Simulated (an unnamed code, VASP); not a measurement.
# One calculation of BeVN, two programs

```xyz
6
Lattice="2.7696 0.0000 0.0000 0.0000 2.7696 0.0000 0.0000 0.0000 7.0116" Properties=species:S:1:pos:R:3 pbc="T T T"
V     0.0000    1.3848    6.1345
V     1.3848    0.0000    0.8772
Be    0.0000    1.3848    2.7064
Be    1.3848    0.0000    4.3052
N     0.0000    1.3848    4.3864
N     1.3848    0.0000    2.6252
```

Alike in both runs: functional r2SCAN; k mesh 9 × 9 × 4; occupations fermi-dirac, width 0.013 eV; no spin polarisation.

The unnamed code relaxed the structure, and its values are those at the end. VASP's run is a single point on that final structure, the one shown.

|  | VASP | unnamed code |
| --- | --- | --- |
| version | VASP 6.6.1 | unnamed code |
| potentials or method | VASP PAW PBE potentials, release 64 (V_sv, Be, N) | PAW plane waves |
| plane-wave cutoff (eV) | 520 | 500 |
| valence electrons in the cell | 40 | 40 |

The unnamed code gave:

| Item | Value |
| --- | --- |
| pressure (GPa) | 6.5 |
| rms of the force components (eV/Å) | 0.001 |

Q: Which values does VASP return?

A: Pressure (GPa): 7.5; rms of the force components (eV/Å): 0.082.

The unnamed code warned: «stress_scf_threshold_loose».

Caveats: the PAW data sets were made with another functional, which shifts forces and pressure a little (VASP); the run has no spin polarisation.

Time and hardware:

|  | unnamed code | VASP |
| --- | --- | --- |
| wall time | 86 s | not given |
| run on | 2 threads | 1 core |
| processor | Arm Neoverse V1 | AMD EPYC 9R45 (Zen 5) |
| launch command | `dft run input.yaml --threads 2 --pin off --max-ram 3584MiB --backend cpu --events-out ev --progress --plain --runs-dir out` | `mpirun -np 1 vasp_std > vasp.out` |

Each time is that of a single run on a shared host, so it is rough. The unnamed code's time covers its whole relaxation, of 9 steps. The unnamed code was a development build. These times show the scale of the cost.
